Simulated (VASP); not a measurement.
Level of theory: r2SCAN meta-GGA, VASP's PBE PAW potentials (set 64) (plane waves; VASP).

A VASP calculation is set up with these files.

**INCAR**
```
LMAXMIX  =  4   ! l cut-off of mixed one-centre charges
ISMEAR  =  0   ! Gaussian
LREAL  =  .FALSE.
LCHARG  =  .FALSE.
SIGMA  =  0.05   ! width (eV)
ISIF  =  3   ! ions, shape and volume
LMIXTAU  =  .TRUE.
EDIFF  =  1E-6   ! SCF stop (eV)
PREC  =  Accurate
METAGGA  =  R2SCAN
LWAVE  =  .FALSE.
ENCUT  =  400
IBRION  =  2   ! conjugate gradients
LASPH  =  .TRUE.
NELM  =  100
ALGO  =  Normal
NSW  =  60   ! most ionic steps
SYSTEM  =  TiS2
EDIFFG  =  -0.02   ! ionic stop
```

### POSCAR
```
TiS2
1
    1.7151557878    -2.9707373458     0.0000000000
    1.7151557878     2.9707373458    -0.0000000000
    0.0000000000    -0.0000000000     5.9108558797
Ti S
1 2
Direct
  0.0000000000   0.0000000000   0.0000000000
  0.3333330000   0.6666670000   0.2370564290
  0.6666670000   0.3333330000   0.7629435710
```

KPOINTS:
```
Automatic mesh
0
Gamma
7 7 4
0 0 0
```

POTCAR, in this order: Ti_sv S (PBE.64 set). Program: vasp_std.

The resulting files:

File OUTCAR:
```
 ion  position               nearest neighbor table
   1  0.000  0.000  0.000-   2 2.43   3 2.43   3 2.43   2 2.43   3 2.43   2 2.43
   2  0.333  0.667  0.237-   1 2.43   1 2.43   1 2.43
   3  0.667  0.333  0.763-   1 2.43   1 2.43   1 2.43
  LATTYP: Found a hexagonal cell.
 ALAT       =     3.4303119033
 C/A-ratio  =     1.7231249071
 Subroutine PRICEL returns:
 Original cell was already a primitive cell.
 Subroutine GETGRP returns: Found 12 space group operations
The static configuration has the point symmetry D_3d.
The dynamic configuration has the point symmetry D_3d.
 Subroutine INISYM returns: Found 12 space group operations
 Subroutine IBZKPT returns following result:
 Found     28 irreducible k-points:

 Following reciprocal coordinates:
            Coordinates               Weight
  0.000000  0.000000  0.000000      1.000000
  0.142857  0.000000  0.000000      6.000000
  0.285714  0.000000  0.000000      6.000000
  0.428571  0.000000  0.000000      6.000000
  0.142857  0.142857  0.000000      6.000000
  0.285714  0.142857  0.000000     12.000000
  0.428571  0.142857  0.000000      6.000000
  0.285714  0.285714  0.000000      6.000000
  0.000000  0.000000  0.250000      2.000000
  0.142857  0.000000  0.250000      6.000000
  0.000000  0.142857  0.250000      6.000000
  0.285714  0.000000  0.250000      6.000000
  0.000000  0.285714  0.250000      6.000000
  0.428571  0.000000  0.250000      6.000000
  0.000000  0.428571  0.250000      6.000000
  0.142857  0.142857  0.250000     12.000000
  0.285714  0.142857  0.250000     12.000000
 -0.142857  0.428571  0.250000     12.000000
  0.428571  0.142857  0.250000     12.000000
  0.285714  0.285714  0.250000     12.000000
  0.000000  0.000000  0.500000      1.000000
  0.142857  0.000000  0.500000      6.000000
  0.285714  0.000000  0.500000      6.000000
  0.428571  0.000000  0.500000      6.000000
  0.142857  0.142857  0.500000      6.000000
  0.285714  0.142857  0.500000     12.000000
  0.428571  0.142857  0.500000      6.000000
  0.285714  0.285714  0.500000      6.000000
   k-points           NKPTS =     28   k-points in BZ     NKDIM =     28   number of bands    NBANDS=     16
   number of dos      NEDOS =    301   number of ions     NIONS =      3
   total plane-waves  NPLWV =  23040
   dimension x,y,z NGX =    24 NGY =   24 NGZ =   40
   dimension x,y,z NGXF=    48 NGYF=   48 NGZF=   80
   ions per type =               1   2
   PREC   = accura    normal or accurate (medium, high low for compatibility)
   ISTART =      0    job   : 0-new  1-cont  2-samecut
   ICHARG =      2    charge: 1-file 2-atom 10-const
   ISPIN  =      1    spin polarized calculation?
   LNONCOLLINEAR =      F non collinear calculations
   LSORBIT =      F    spin-orbit coupling
   INIWAV =      1    electr: 0-lowe 1-rand  2-diag
   ENCUT  =  400.0 eV  29.40 Ry    5.42 a.u.   5.59  5.59  9.64*2*pi/ulx,y,z
   NELM   =    100;   NELMIN=  2; NELMDL= -5     # of ELM steps
   EDIFF  = 0.1E-05   stopping-criterion for ELM
   LREAL  =      F    real-space projection
   NLSPLINE    = F    spline interpolate recip. space projectors
   LMAXMIX     =    4 max onsite mixed and CHGCAR
   VOSKOWN=      0    Vosko Wilk Nusair interpolation
   EDIFFG = -.2E-01   stopping-criterion for IOM
   NSW    =     60    number of steps for IOM
   NBLOCK =      1;   KBLOCK =     60    inner block; outer block
   IBRION =      2    ionic relax: 0-MD 1-quasi-New 2-CG
   NFREE  =      1    steps in history (QN), initial steepest desc. (CG)
   ISIF   =      3    stress and relaxation
   ISYM   =      2    0-nonsym 1-usesym 2-fastsym
   TEIN   =    0.0    initial temperature
   TEBEG  =    0.0;   TEEND  =   0.0 temperature during run
...
```

OSZICAR:
```
       N       E                     dE             d eps       ncg     rms          rms(c)
DAV:   1     0.172978809179E+03    0.17298E+03   -0.10572E+04   896   0.127E+03
DAV:   2    -0.239434331632E+02   -0.19692E+03   -0.19510E+03  1024   0.350E+02
DAV:   3    -0.422949124030E+02   -0.18351E+02   -0.18076E+02  1416   0.102E+02
DAV:   4    -0.427819468542E+02   -0.48703E+00   -0.48663E+00  1224   0.168E+01
DAV:   5    -0.428050466123E+02   -0.23100E-01   -0.23098E-01  1424   0.283E+00    0.155E+01
DAV:   6    -0.359715589436E+02    0.68335E+01   -0.35554E+01  1152   0.622E+01    0.964E+00
DAV:   7    -0.336054583234E+02    0.23661E+01   -0.12855E+01  1216   0.253E+01    0.594E+00
DAV:   8    -0.329143306839E+02    0.69113E+00   -0.40228E+00  1200   0.158E+01    0.316E+00
DAV:   9    -0.333993744857E+02   -0.48504E+00   -0.94055E-01   896   0.824E+00    0.117E+00
DAV:  10    -0.334131181462E+02   -0.13744E-01   -0.44558E-01  1008   0.602E+00    0.400E-01
DAV:  11    -0.334620043886E+02   -0.48886E-01   -0.95569E-02  1040   0.264E+00    0.367E-01
DAV:  12    -0.334707938560E+02   -0.87895E-02   -0.13452E-02   912   0.114E+00    0.212E-01
DAV:  13    -0.334716012271E+02   -0.80737E-03   -0.62712E-03  1040   0.870E-01    0.654E-02
DAV:  14    -0.334725045123E+02   -0.90329E-03   -0.78917E-04  1008   0.347E-01    0.440E-02
DAV:  15    -0.334727545972E+02   -0.25008E-03   -0.75231E-04  1240   0.267E-01    0.221E-02
DAV:  16    -0.334727786542E+02   -0.24057E-04   -0.16213E-04  1040   0.124E-01    0.128E-02
DAV:  17    -0.334727880371E+02   -0.93830E-05   -0.91829E-06  1016   0.341E-02    0.733E-03
DAV:  18    -0.334727960370E+02   -0.79998E-05   -0.62607E-06  1032   0.267E-02    0.205E-03
DAV:  19    -0.334728000834E+02   -0.40465E-05   -0.51497E-07   544   0.797E-03    0.126E-03
DAV:  20    -0.334727988092E+02    0.12742E-05   -0.16598E-07   560   0.415E-03    0.918E-04
DAV:  21    -0.334727995569E+02   -0.74766E-06   -0.14673E-07   536   0.384E-03
   1 F= -.33472800E+02 E0= -.33472799E+02  d E =-.334728E+02
       N       E                     dE             d eps       ncg     rms          rms(c)
DAV:   1    -0.334740772834E+02   -0.12785E-02   -0.37634E-02   896   0.253E+00    0.335E-01
DAV:   2    -0.334732420938E+02    0.83519E-03   -0.13385E-02  1008   0.123E+00    0.135E-01
DAV:   3    -0.334727991916E+02    0.44290E-03   -0.39071E-03  1112   0.453E-01    0.747E-02
DAV:   4    -0.334727497130E+02    0.49479E-04   -0.65184E-04   936   0.238E-01    0.246E-02
DAV:   5    -0.334727514132E+02   -0.17002E-05   -0.43070E-05  1120   0.536E-02    0.173E-02
DAV:   6    -0.334727743301E+02   -0.22917E-04   -0.22340E-05  1216   0.399E-02    0.858E-03
DAV:   7    -0.334727702616E+02    0.40684E-05   -0.12520E-05   984   0.371E-02    0.502E-03
DAV:   8    -0.334727830399E+02   -0.12778E-04   -0.95770E-06   960   0.282E-02    0.118E-03
DAV:   9    -0.334727803616E+02    0.26783E-05   -0.18557E-06   856   0.128E-02    0.205E-03
DAV:  10    -0.334727801924E+02    0.16926E-06   -0.55052E-08   520   0.226E-03
   2 F= -.33472780E+02 E0= -.33472780E+02  d E =0.193645E-04
       N       E                     dE             d eps       ncg     rms          rms(c)
DAV:   1    -0.334732457818E+02   -0.46542E-03   -0.11302E-02   896   0.139E+00    0.185E-01
DAV:   2    -0.334729970126E+02    0.24877E-03   -0.41560E-03  1008   0.678E-01    0.751E-02
DAV:   3    -0.334728580574E+02    0.13896E-03   -0.12059E-03  1120   0.252E-01    0.415E-02
DAV:   4    -0.334728422742E+02    0.15783E-04   -0.19358E-04   920   0.130E-01    0.131E-02
DAV:   5    -0.334728492996E+02   -0.70254E-05   -0.13137E-05  1136   0.293E-02    0.927E-03
DAV:   6    -0.334728458898E+02    0.34098E-05   -0.63369E-06  1064   0.214E-02    0.466E-03
DAV:   7    -0.334728493524E+02   -0.34626E-05   -0.37638E-06   936   0.203E-02    0.271E-03
DAV:   8    -0.334728448668E+02    0.44856E-05   -0.30250E-06   928   0.159E-02    0.647E-04
DAV:   9    -0.334728466366E+02   -0.17699E-05   -0.48614E-07   480   0.707E-03    0.838E-04
DAV:  10    -0.334728461084E+02    0.52820E-06   -0.81873E-08   496   0.246E-03
   3 F= -.33472846E+02 E0= -.33472846E+02  d E =-.465515E-04
```

OUTCAR:
```
------------------------ aborting loop because EDIFF is reached ----------------------------------------
  FORCE on cell =-STRESS in cart. coord.  units (eV):
  Direction    XX          YY          ZZ          XY          YZ          ZX
  --------------------------------------------------------------------------------------
  Total        0.0005592      0.0005592      0.0049773      0.0000000     -0.0000000      0.0000000
  in kB        0.0148919      0.0148919      0.1325542      0.0000000     -0.0000000      0.0000000
  external PRESSURE =       0.0541126 kB  Pullay stress =       0.0000000 kB
  volume of cell :       60.16
      direct lattice vectors                 reciprocal lattice vectors
     1.714433093 -2.969485600 -0.000000000     0.291641594 -0.168379331  0.000000000
     1.714433093  2.969485600  0.000000000     0.291641594  0.168379331  0.000000000
    -0.000000000  0.000000000  5.908484572     0.000000000 -0.000000000  0.169248136
 POSITION                                       TOTAL-FORCE (eV/Angst)
 -----------------------------------------------------------------------------------
      0.00000     -0.00000      0.00000        -0.000000      0.000000      0.000000
      1.71443      0.98983      1.40019         0.000000     -0.000000     -0.000343
      1.71443     -0.98983      4.50829         0.000000      0.000000      0.000343
 -----------------------------------------------------------------------------------
    total drift:                                0.000000      0.000000      0.000000
  FREE ENERGIE OF THE ION-ELECTRON SYSTEM (eV)
  ---------------------------------------------------
  free  energy   TOTEN  =       -33.4728461084 eV

  energy  without entropy=      -33.4728458580  energy(sigma->0) =      -33.47284598

 reached required accuracy - stopping structural energy minimisation
```
(Selected blocks of OUTCAR.)

**CONTCAR**
```
TiS2
   1.00000000000000
     1.7144330925604268   -2.9694856004483010   -0.0000000000000000
     1.7144330925604268    2.9694856004483010    0.0000000000000000
    -0.0000000000000000    0.0000000000000000    5.9084845724699306
  Ti              S
     1     2
Direct
     0.0000000000000000    0.0000000000000000    0.0000000000000000
     0.3333330000000032    0.6666669999999968    0.2369800306984369
     0.6666669999999968    0.3333330000000032    0.7630199693015631
```

The compound is TiS2 in the 1T layered structure. This run relaxes it. Symmetry was kept, so distortions that lower it aren't found. The start is the result of an earlier pass.
